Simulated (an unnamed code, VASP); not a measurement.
# One calculation of IrC, two programs

```
Ir C
1.0
     0.00000    2.31043    2.31043
     2.31043    0.00000    2.31043
     2.31043    2.31043    0.00000
Ir C
1 1
Direct
  0.00000 0.00000 0.00000
  0.25000 0.25000 0.25000
```

Change from the starting cell: species swapped into the SiGe type (F-43m, No. 216).

Alike in both runs: functional PBE; k mesh 20 × 20 × 20; occupations gaussian, width 0.1 eV; no spin polarisation.

The unnamed code relaxed the structure, and its values are those at the end. VASP's run is a single point on that final structure, the one shown.

|  | VASP | unnamed code |
| --- | --- | --- |
| version | VASP 6.6.1 | unnamed code |
| potentials or method | VASP PAW PBE potentials, release 64 (Ir, C) | scalar-relativistic, plane waves, PAW |
| plane-wave cutoff (eV) | 520 | 420 |
| valence electrons in the cell | 13 | 21 |

```tsv
	VASP	unnamed code	unnamed code less VASP
gap on the k mesh at the Fermi level (eV)	none	none	-
pressure (GPa)	2.0	0.0	-1.99
```

A gap of «none» marks a metal or a gap that the smearing closes. The two sets of potentials don't hold the same shells in valence.

The runs have no spin-orbit coupling, so splittings on Ir are missing.

Cost of the runs:

- unnamed code: 33 s of wall time on 1 thread of an Arm Neoverse V1, started by `dft run input.yaml --threads 1 --pin off --max-ram 2048MiB --backend cpu --events-out ev --progress --plain --runs-dir out`.

Each run was timed once on a shared host, so it is rough. The unnamed code's time covers its whole relaxation, of 3 steps. The unnamed code was a development build.
